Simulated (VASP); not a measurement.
All values below come from PBE GGA, VASP's PBE PAW potentials (set 64) (plane waves; VASP).

VASP ran on this input.

File KPOINTS:
```
Automatic
0
G
5 7 1
0 0 0
```

**INCAR**
```
SYSTEM = Si(110) slab
PREC = Normal
ENCUT = 400
EDIFF = 1E-5
NELM = 100
ALGO = Normal
LREAL = .FALSE.
LASPH = .TRUE.
ISMEAR = 1
SIGMA = 0.1
GGA = PE
LWAVE = .TRUE.
LCHARG = .FALSE.
NELMIN = 4
LDIPOL = .TRUE.
IDIPOL = 3
DIPOL = 0.5 0.5 0.5
IBRION = 2
ISIF = 2
NSW = 50
EDIFFG = -0.03
```

File POSCAR:
```
Si(110) slab
1.0
  5.4685391792   0.0000000000   0.0000000000
  0.0000000000   3.8668412087   0.0000000000
  0.0000000000   0.0000000000  26.7042039221
Si
12
Cart
  0.6835673974   0.0000000000  18.1856429836
  2.0507021922   1.9334206043  18.1856429836
  3.4178369870   1.9334206043  16.2522319154
  4.7849717818   0.0000000000  16.2522319154
  0.6835673974   0.0000000000  14.3188208472
  2.0507021922   1.9334206043  14.3188208472
  3.4178369870   1.9334206043  12.3853830749
  4.7849717818   0.0000000000  12.3853830749
  0.6835673974   0.0000000000  10.4519720067
  2.0507021922   1.9334206043  10.4519720067
  3.4178369870   1.9334206043   8.5185609385
  4.7849717818   0.0000000000   8.5185609385
```

POTCAR, in this order: Si (PBE.64 set). Program: vasp_std.

The run wrote:

**OSZICAR**
```
...
DAV:   1    -0.603999703494E+02   -0.38929E-01   -0.16223E+00   744   0.497E+00    0.522E-01
DAV:   2    -0.604061011782E+02   -0.61308E-02   -0.98544E-02   944   0.149E+00    0.227E-01
DAV:   3    -0.604052619733E+02    0.83920E-03   -0.59001E-03  1001   0.372E-01    0.130E-01
DAV:   4    -0.604052063808E+02    0.55593E-04   -0.13616E-03   913   0.155E-01    0.512E-02
DAV:   5    -0.604052372049E+02   -0.30824E-04   -0.13790E-04   987   0.568E-02    0.301E-02
DAV:   6    -0.604052413136E+02   -0.41088E-05   -0.13688E-05   635   0.182E-02
   4 F= -.60405241E+02 E0= -.60403652E+02  d E =-.441962E-01
       N       E                     dE             d eps       ncg     rms          rms(c)
DAV:   1    -0.604103071086E+02   -0.50699E-02   -0.42504E-01   758   0.256E+00    0.264E-01
DAV:   2    -0.604119894558E+02   -0.16823E-02   -0.26246E-02   952   0.767E-01    0.119E-01
DAV:   3    -0.604117854764E+02    0.20398E-03   -0.15345E-03  1024   0.189E-01    0.717E-02
DAV:   4    -0.604117673431E+02    0.18133E-04   -0.35760E-04   913   0.808E-02    0.281E-02
DAV:   5    -0.604117777256E+02   -0.10382E-04   -0.44185E-05   850   0.325E-02    0.154E-02
DAV:   6    -0.604117796783E+02   -0.19527E-05   -0.45727E-06   533   0.113E-02
   5 F= -.60411780E+02 E0= -.60410627E+02  d E =-.507345E-01
       N       E                     dE             d eps       ncg     rms          rms(c)
DAV:   1    -0.604316916737E+02   -0.19914E-01   -0.76509E-01   751   0.361E+00    0.409E-01
DAV:   2    -0.604352185243E+02   -0.35269E-02   -0.47659E-02   977   0.104E+00    0.162E-01
DAV:   3    -0.604348850820E+02    0.33344E-03   -0.26387E-03  1061   0.247E-01    0.957E-02
DAV:   4    -0.604349032900E+02   -0.18208E-04   -0.53529E-04   970   0.961E-02    0.381E-02
DAV:   5    -0.604349166766E+02   -0.13387E-04   -0.28967E-05   732   0.255E-02    0.171E-02
DAV:   6    -0.604349150447E+02    0.16319E-05   -0.12486E-05   643   0.176E-02
   6 F= -.60434915E+02 E0= -.60434798E+02  d E =-.231354E-01
       N       E                     dE             d eps       ncg     rms          rms(c)
DAV:   1    -0.604385880214E+02   -0.36713E-02   -0.38217E-01   765   0.255E+00    0.285E-01
DAV:   2    -0.604404561832E+02   -0.18682E-02   -0.24012E-02   977   0.738E-01    0.113E-01
DAV:   3    -0.604403041707E+02    0.15201E-03   -0.12633E-03  1070   0.171E-01    0.685E-02
DAV:   4    -0.604403104091E+02   -0.62384E-05   -0.26384E-04   970   0.677E-02    0.260E-02
DAV:   5    -0.604403169686E+02   -0.65595E-05   -0.16611E-05   684   0.193E-02
   7 F= -.60440317E+02 E0= -.60441171E+02  d E =-.285373E-01
       N       E                     dE             d eps       ncg     rms          rms(c)
DAV:   1    -0.604481618259E+02   -0.78514E-02   -0.34082E-01   744   0.230E+00    0.186E-01
DAV:   2    -0.604500140529E+02   -0.18522E-02   -0.20086E-02   968   0.649E-01    0.101E-01
DAV:   3    -0.604499083328E+02    0.10572E-03   -0.76428E-04  1076   0.142E-01    0.738E-02
DAV:   4    -0.604498700838E+02    0.38249E-04   -0.20556E-04   912   0.607E-02    0.222E-02
DAV:   5    -0.604498759266E+02   -0.58429E-05   -0.41147E-05   775   0.271E-02
   8 F= -.60449876E+02 E0= -.60450798E+02  d E =-.955896E-02
       N       E                     dE             d eps       ncg     rms          rms(c)
DAV:   1    -0.604512893177E+02   -0.14192E-02   -0.39342E-01   744   0.247E+00    0.203E-01
DAV:   2    -0.604534642297E+02   -0.21749E-02   -0.23339E-02   976   0.697E-01    0.108E-01
DAV:   3    -0.604533459819E+02    0.11825E-03   -0.87091E-04  1076   0.152E-01    0.780E-02
DAV:   4    -0.604533058148E+02    0.40167E-04   -0.23730E-04   920   0.651E-02    0.236E-02
DAV:   5    -0.604533130427E+02   -0.72279E-05   -0.46035E-05   838   0.284E-02
   9 F= -.60453313E+02 E0= -.60454267E+02  d E =-.129961E-01
       N       E                     dE             d eps       ncg     rms          rms(c)
DAV:   1    -0.604577424290E+02   -0.44366E-02   -0.71686E-02   758   0.104E+00    0.856E-02
DAV:   2    -0.604581019361E+02   -0.35951E-03   -0.40692E-03   916   0.296E-01    0.444E-02
DAV:   3    -0.604580894260E+02    0.12510E-04   -0.17687E-04  1083   0.682E-02    0.316E-02
DAV:   4    -0.604580883839E+02    0.10422E-05   -0.26005E-05   677   0.229E-02
  10 F= -.60458088E+02 E0= -.60459098E+02  d E =-.477534E-02
       N       E                     dE             d eps       ncg     rms          rms(c)
DAV:   1    -0.604668714878E+02   -0.87821E-02   -0.64262E-01   744   0.311E+00    0.248E-01
DAV:   2    -0.604699518806E+02   -0.30804E-02   -0.35934E-02   894   0.886E-01    0.134E-01
DAV:   3    -0.604698315584E+02    0.12032E-03   -0.16627E-03  1098   0.207E-01    0.934E-02
DAV:   4    -0.604697951629E+02    0.36395E-04   -0.25487E-04   871   0.695E-02    0.322E-02
DAV:   5    -0.604698038516E+02   -0.86887E-05   -0.63788E-05   954   0.319E-02
  11 F= -.60469804E+02 E0= -.60470923E+02  d E =-.164908E-01
       N       E                     dE             d eps       ncg     rms          rms(c)
DAV:   1    -0.604694621345E+02    0.33303E-03   -0.25920E+00   744   0.624E+00    0.497E-01
DAV:   2    -0.604817949737E+02   -0.12333E-01   -0.14484E-01   894   0.179E+00    0.268E-01
DAV:   3    -0.604812774608E+02    0.51751E-03   -0.67178E-03  1099   0.417E-01    0.178E-01
DAV:   4    -0.604811180489E+02    0.15941E-03   -0.11151E-03   878   0.145E-01    0.565E-02
DAV:   5    -0.604811435970E+02   -0.25548E-04   -0.21227E-04  1003   0.596E-02    0.278E-02
DAV:   6    -0.604811424611E+02    0.11359E-05   -0.24975E-05   740   0.216E-02
  12 F= -.60481142E+02 E0= -.60482334E+02  d E =-.278294E-01
       N       E                     dE             d eps       ncg     rms          rms(c)
DAV:   1    -0.604859073236E+02   -0.47637E-02   -0.14025E-01   779   0.156E+00    0.154E-01
DAV:   2    -0.604866983660E+02   -0.79104E-03   -0.89307E-03  1000   0.435E-01    0.661E-02
DAV:   3    -0.604866264934E+02    0.71873E-04   -0.32428E-04  1037   0.953E-02    0.385E-02
DAV:   4    -0.604866169142E+02    0.95791E-05   -0.12406E-04   898   0.452E-02    0.130E-02
DAV:   5    -0.604866206073E+02   -0.36931E-05   -0.12586E-05   630   0.169E-02
  13 F= -.60486621E+02 E0= -.60488072E+02  d E =-.547815E-02
       N       E                     dE             d eps       ncg     rms          rms(c)
DAV:   1    -0.604870933793E+02   -0.47647E-03   -0.32110E-02   779   0.748E-01    0.760E-02
DAV:   2    -0.604872841289E+02   -0.19075E-03   -0.20890E-03  1040   0.208E-01    0.318E-02
DAV:   3    -0.604872675209E+02    0.16608E-04   -0.62152E-05   965   0.430E-02    0.180E-02
DAV:   4    -0.604872673629E+02    0.15807E-06   -0.28558E-05   700   0.224E-02
  14 F= -.60487267E+02 E0= -.60488826E+02  d E =-.612490E-02
       N       E                     dE             d eps       ncg     rms          rms(c)
DAV:   1    -0.604875256533E+02   -0.25813E-03   -0.72404E-03   786   0.351E-01    0.382E-02
DAV:   2    -0.604875675520E+02   -0.41899E-04   -0.46717E-04   915   0.103E-01    0.151E-02
DAV:   3    -0.604875656805E+02    0.18715E-05   -0.21402E-05   697   0.251E-02    0.884E-03
DAV:   4    -0.604875669199E+02   -0.12394E-05   -0.92927E-06   428   0.141E-02
  15 F= -.60487567E+02 E0= -.60489116E+02  d E =-.299557E-03
       N       E                     dE             d eps       ncg     rms          rms(c)
DAV:   1    -0.604876078135E+02   -0.42133E-04   -0.38825E-03   786   0.258E-01    0.275E-02
DAV:   2    -0.604876317193E+02   -0.23906E-04   -0.25593E-04   939   0.759E-02    0.109E-02
DAV:   3    -0.604876307661E+02    0.95326E-06   -0.92179E-06   576   0.187E-02    0.618E-03
DAV:   4    -0.604876317656E+02   -0.99954E-06   -0.64002E-06   449   0.126E-02
  16 F= -.60487632E+02 E0= -.60489173E+02  d E =-.364403E-03
```

### OUTCAR
```
------------------------ aborting loop because EDIFF is reached ----------------------------------------
  FORCE on cell =-STRESS in cart. coord.  units (eV):
  Direction    XX          YY          ZZ          XY          YZ          ZX
  --------------------------------------------------------------------------------------
  Total        6.9016802      3.1656135     -0.3434363      0.0000000      0.0000000      0.0000000
  in kB       19.5820480      8.9817544     -0.9744274      0.0000000      0.0000000      0.0000000
  external PRESSURE =       9.1964583 kB  Pullay stress =       0.0000000 kB
  volume of cell :      564.69
      direct lattice vectors                 reciprocal lattice vectors
     5.468539179  0.000000000  0.000000000     0.182864192  0.000000000  0.000000000
     0.000000000  3.866841209  0.000000000     0.000000000  0.258609016  0.000000000
     0.000000000  0.000000000 26.704203922     0.000000000  0.000000000  0.037447287
 POSITION                                       TOTAL-FORCE (eV/Angst)
 -----------------------------------------------------------------------------------
      0.77521      0.00000     17.97059        -0.008650     -0.000000     -0.010025
      1.95906      1.93342     17.97059         0.008650      0.000000     -0.010025
      3.45850      1.93342     16.23370        -0.024850      0.000000     -0.013963
      4.74431      0.00000     16.23370         0.024850     -0.000000     -0.013963
      0.68901      0.00000     14.32229         0.015246      0.000000      0.011343
      2.04526      1.93342     14.32229        -0.015246     -0.000000      0.011343
      3.42328      1.93342     12.38192         0.015246      0.000000     -0.011343
      4.77953      0.00000     12.38192        -0.015246      0.000000     -0.011343
      0.72423      0.00000     10.47050        -0.024850      0.000000      0.013963
      2.01004      1.93342     10.47050         0.024850     -0.000000      0.013963
      3.50948      1.93342      8.73361        -0.008650     -0.000000      0.010025
      4.69333      0.00000      8.73361         0.008650      0.000000      0.010025
 -----------------------------------------------------------------------------------
    total drift:                               -0.000000      0.000000     -0.000000
  FREE ENERGIE OF THE ION-ELECTRON SYSTEM (eV)
  ---------------------------------------------------
  free  energy   TOTEN  =       -60.4876317656 eV

  energy  without entropy=      -60.4922539839  energy(sigma->0) =      -60.48917251

 reached required accuracy - stopping structural energy minimisation
```
(Selected blocks of OUTCAR.)

File CONTCAR:
```
Si(110) slab
   1.00000000000000
     5.4685391792000004    0.0000000000000000    0.0000000000000000
     0.0000000000000000    3.8668412086999999    0.0000000000000000
     0.0000000000000000    0.0000000000000000   26.7042039220999996
  Si
    12
Direct
     0.1417588994045801    0.0000000000000000    0.6729499477779554
     0.3582411005954200    0.5000000000000000    0.6729499477779554
     0.6324361507896988    0.5000000000000000    0.6079080525628779
     0.8675638492103012    0.0000000000000000    0.6079080525628779
     0.1259957792779556    0.0000000000000000    0.5363308484569436
     0.3740042207220443    0.5000000000000000    0.5363308484569436
     0.6259957792779558    0.5000000000000000    0.4636691515430566
     0.8740042207220442    0.0000000000000000    0.4636691515430566
     0.1324361507896988    0.0000000000000000    0.3920919474371221
     0.3675638492103012    0.5000000000000000    0.3920919474371221
     0.6417588994045799    0.5000000000000000    0.3270500522220446
     0.8582411005954201    0.0000000000000000    0.3270500522220446
```

The cell is a thin slab with vacuum, built from Si (diamond): (110) face.
